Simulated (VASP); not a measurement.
Calculation: PBE GGA, VASP's PBE PAW potentials (set 64) (plane waves; VASP 6.6.1).

A VASP calculation is set up with these files.

KPOINTS:
```
Regular mesh
0
Gamma
8 8 8
```

POSCAR:
```
Be2C
1
    0.0000000000     2.1645254480     2.1645254480
    2.1645254480     0.0000000000     2.1645254480
    2.1645254480     2.1645254480     0.0000000000
Be C
2 1
Direct
  0.2500000000   0.2500000000   0.2500000000
  0.7500000000   0.7500000000   0.7500000000
  0.0000000000   0.0000000000   0.0000000000
```

INCAR:
```
# general
SYSTEM   =  Be2C
PREC     =  Accurate
ENCUT    =  600
LREAL    =  F
LASPH    =  T

# electronic loop
EDIFF    =  1E-7
NELM     =  100
ALGO     =  Normal

# smearing
ISMEAR   =  0
SIGMA    =  0.05

# functional
GGA      =  PE

# ions
IBRION   =  2
NSW      =  40
ISIF     =  3
EDIFFG   =  -0.01
PSTRESS  =  150

# output
LWAVE    =  F
LCHARG   =  F
```

POTCAR, in this order: Be C (PBE.64 set). Program: vasp_std.

The run wrote:

### OSZICAR
```
       N       E                     dE             d eps       ncg     rms          rms(c)
DAV:   1     0.855887500841E+01    0.85589E+01   -0.44429E+03   464   0.102E+03
DAV:   2    -0.180954050033E+02   -0.26654E+02   -0.25792E+02   752   0.143E+02
DAV:   3    -0.185591692288E+02   -0.46376E+00   -0.46376E+00   584   0.198E+01
DAV:   4    -0.185617283360E+02   -0.25591E-02   -0.25591E-02   736   0.137E+00
DAV:   5    -0.185617294146E+02   -0.10786E-05   -0.10786E-05   608   0.227E-02    0.534E+00
DAV:   6    -0.175217621825E+02    0.10400E+01   -0.41486E+00   496   0.115E+01    0.213E+00
DAV:   7    -0.174657084234E+02    0.56054E-01   -0.15265E-01   632   0.322E+00    0.124E+00
DAV:   8    -0.174564304911E+02    0.92779E-02   -0.10032E-02   464   0.155E+00    0.142E-01
DAV:   9    -0.174564710054E+02   -0.40514E-04   -0.58721E-05   768   0.764E-02    0.112E-01
DAV:  10    -0.174565146972E+02   -0.43692E-04   -0.13351E-04   496   0.103E-01    0.121E-02
DAV:  11    -0.174565108923E+02    0.38049E-05   -0.37397E-05   544   0.348E-02    0.285E-03
DAV:  12    -0.174565107503E+02    0.14199E-06   -0.12330E-06   544   0.100E-02    0.121E-03
DAV:  13    -0.174565107568E+02   -0.65267E-08   -0.66973E-08   384   0.230E-03
   1 F= -.15557625E+02 E0= -.15557625E+02  d E =-.155576E+02
       N       E                     dE             d eps       ncg     rms          rms(c)
DAV:   1    -0.174134786578E+02    0.43032E-01   -0.22200E+00   544   0.148E+01    0.159E+00
DAV:   2    -0.173452931431E+02    0.68186E-01   -0.25038E-01   480   0.340E+00    0.478E-01
DAV:   3    -0.173420684913E+02    0.32247E-02   -0.22749E-02   592   0.118E+00    0.134E-01
DAV:   4    -0.173417665449E+02    0.30195E-03   -0.63896E-04   520   0.206E-01    0.397E-02
DAV:   5    -0.173417456191E+02    0.20926E-04   -0.12027E-04   576   0.806E-02    0.115E-02
DAV:   6    -0.173417454655E+02    0.15356E-06   -0.17947E-06   488   0.149E-02    0.666E-03
DAV:   7    -0.173417447763E+02    0.68919E-06   -0.97194E-07   552   0.703E-03    0.918E-04
DAV:   8    -0.173417448790E+02   -0.10268E-06   -0.23986E-08   248   0.176E-03    0.184E-04
DAV:   9    -0.173417448621E+02    0.16938E-07   -0.14358E-09   232   0.508E-04
   2 F= -.15609725E+02 E0= -.15609725E+02  d E =-.520992E-01
       N       E                     dE             d eps       ncg     rms          rms(c)
DAV:   1    -0.174040867150E+02   -0.62342E-01   -0.17357E-01   544   0.401E+00    0.450E-01
DAV:   2    -0.173985908396E+02    0.54959E-02   -0.20776E-02   480   0.972E-01    0.131E-01
DAV:   3    -0.173983372677E+02    0.25357E-03   -0.17140E-03   600   0.323E-01    0.370E-02
DAV:   4    -0.173983005756E+02    0.36692E-04   -0.48086E-05   528   0.580E-02    0.105E-02
DAV:   5    -0.173982961351E+02    0.44406E-05   -0.92165E-06   608   0.220E-02    0.326E-03
DAV:   6    -0.173982961406E+02   -0.55854E-08   -0.13646E-07   400   0.410E-03
   3 F= -.15620197E+02 E0= -.15620197E+02  d E =-.625720E-01
```

### OUTCAR
```
------------------------ aborting loop because EDIFF is reached ----------------------------------------
  FORCE on cell =-STRESS in cart. coord.  units (eV):
  Direction    XX          YY          ZZ          XY          YZ          ZX
  --------------------------------------------------------------------------------------
  Total        1.7808972      1.7808972      1.7808972      0.0000000      0.0000000      0.0000000
  in kB      150.2360671    150.2360671    150.2360671      0.0000000      0.0000000      0.0000000
  external PRESSURE =       0.2360671 kB  Pullay stress =     150.0000000 kB
  volume of cell :       18.99
      direct lattice vectors                 reciprocal lattice vectors
    -0.000000000  2.117621846  2.117621846    -0.236113922  0.236113922  0.236113922
     2.117621846  0.000000000  2.117621846     0.236113922 -0.236113922  0.236113922
     2.117621846  2.117621846  0.000000000     0.236113922  0.236113922 -0.236113922
  FREE ENERGIE OF THE ION-ELECTRON SYSTEM (eV)
  ---------------------------------------------------
  free  energy   TOTEN  =       -17.3982961406 eV

  energy  without entropy=      -17.3982961406  energy(sigma->0) =      -17.39829614
  enthalpy is  TOTEN    =       -15.6201973021 eV   P V=        1.7780988385

 reached required accuracy - stopping structural energy minimisation
```
(Selected blocks of OUTCAR.)

**CONTCAR**
```
Be2C
   1.00000000000000
    -0.0000000000000000    2.1176218461304588    2.1176218461304588
     2.1176218461304588    0.0000000000000000    2.1176218461304588
     2.1176218461304588    2.1176218461304588    0.0000000000000000
  Be              C
     2     1
Direct
     0.2500000000000000    0.2500000000000000    0.2500000000000000
     0.7500000000000000    0.7500000000000000    0.7500000000000000
     0.0000000000000000    0.0000000000000000    0.0000000000000000
```

OUTCAR:
```
 val. band max:        8.3848977261   @ k =   0.0000   0.0000   0.0000

 cond. band min:       9.5694982460   @ k =   0.5000   0.5000   0.0000


 Fermi energy:         8.5858046534

 k-point     1 :       0.0000    0.0000    0.0000
  band No.  band energies     occupation
      1      -7.1444      2.00000
      2       8.3849      2.00000
      3       8.3849      2.00000
      4       8.3849      2.00000
      5      12.6360      0.00000
      6      12.6360      0.00000
      7      12.6360      0.00000
      8      15.8782      0.00000

 k-point     2 :       0.1250    0.0000    0.0000
  band No.  band energies     occupation
      1      -6.8861      2.00000
      2       6.4201      2.00000
      3       7.9109      2.00000
      4       7.9109      2.00000
      5      13.3199      0.00000
      6      13.3199      0.00000
      7      13.8881      0.00000
      8      16.3766      0.00000

 k-point     3 :       0.2500    0.0000    0.0000
  band No.  band energies     occupation
      1      -6.1264      2.00000
      2       3.3431      2.00000
      3       7.1459      2.00000
      4       7.1459      2.00000
      5      14.0565      0.00000
      6      14.0565      0.00000
      7      15.0858      0.00000
      8      17.4847      0.00000

 k-point     4 :       0.3750    0.0000    0.0000
  band No.  band energies     occupation
      1      -4.9674      2.00000
      2       0.6273      2.00000
      3       6.6235      2.00000
      4       6.6235      2.00000
      5      13.7742      0.00000
      6      13.7742      0.00000
      7      15.8253      0.00000
      8      18.3194      0.00000

 k-point     5 :       0.5000    0.0000    0.0000
  band No.  band energies     occupation
      1      -4.1174      2.00000
      2      -0.7604      2.00000
      3       6.4474      2.00000
      4       6.4474      2.00000
      5      13.5160      0.00000
      6      13.5160      0.00000
      7      16.1163      0.00000
...
```

Energy and stress use the plane-wave basis of the starting cell.

The compound is Be2C in the antifluorite structure. This run relaxes it under an external pressure of 15 GPa. Symmetry was kept, so distortions that lower it aren't found.
